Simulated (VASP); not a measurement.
Input:

```
CdSe
1.0
    6.20671     0.00000     0.00000
    0.00000     4.38881     0.00000
    0.00000     0.00000    28.55496
Cd Se
6 6
Direct
  0.00000   0.00000   0.69212
  0.50000   0.50000   0.61527
  0.00000   0.00000   0.53842
  0.50000   0.50000   0.46158
  0.00000   0.00000   0.38473
  0.50000   0.50000   0.30788
  0.25000   0.00000   0.61527
  0.75000   0.50000   0.69212
  0.25000   0.00000   0.46158
  0.75000   0.50000   0.53842
  0.25000   0.00000   0.30788
  0.75000   0.50000   0.38473
```

Calculation: PBE GGA, VASP's PBE PAW potentials (set 64) (plane waves; VASP). Run with PREC = Normal, EDIFF = 1E-5, 400 eV cut-off, 4×5×1 Γ-centred mesh, Gaussian smearing of 0.050 eV, potentials Cd Se.

Q: The ions are relaxed. Predict the relaxed structure.

A: 
```
CdSe
1.0
    6.20671     0.00000     0.00000
    0.00000     4.38881     0.00000
    0.00000     0.00000    28.55496
Cd Se
6 6
Direct
  0.94463   0.00000   0.67405
  0.51645   0.50000   0.62091
  0.01477   0.00000   0.53593
  0.51477   0.50000   0.46407
  0.01645   0.00000   0.37909
  0.44463   0.50000   0.32595
  0.26555   0.00000   0.61385
  0.74724   0.50000   0.69940
  0.26136   0.00000   0.45906
  0.76136   0.50000   0.54094
  0.24724   0.00000   0.30060
  0.76555   0.50000   0.38615
```

Q: How much energy does the relaxation gain?

A: The energy (σ→0) changes by -68.7 meV/atom, in 15 ionic steps.

```
step  E(σ→0) (eV)  max force (eV/Å)  pressure (GPa)  volume (Å³)
----  -----------  ----------------  --------------  -----------
1        -31.2444             1.147           -0.52       777.84
2        -31.4219             0.942           -0.47       777.84
3        -31.6936             0.465           -0.28       777.84
4        -31.7063             0.577           -0.23       777.84
5        -31.8451             0.436           -0.30       777.84
6        -32.0137             0.159           -0.46       777.84
7        -32.0172             0.186           -0.49       777.84
8        -32.0349             0.139           -0.46       777.84
9        -32.0351             0.135           -0.45       777.84
10       -32.0461             0.092           -0.43       777.84
11       -32.0494             0.146           -0.41       777.84
12       -32.0571             0.126           -0.38       777.84
13       -32.0655             0.087           -0.30       777.84
14       -32.0656             0.089           -0.31       777.84
15       -32.0684             0.029           -0.32       777.84
```

The cell is a thin slab with vacuum, built from CdSe (zinc blende, whereas wurtzite is the usual form): (110) face.
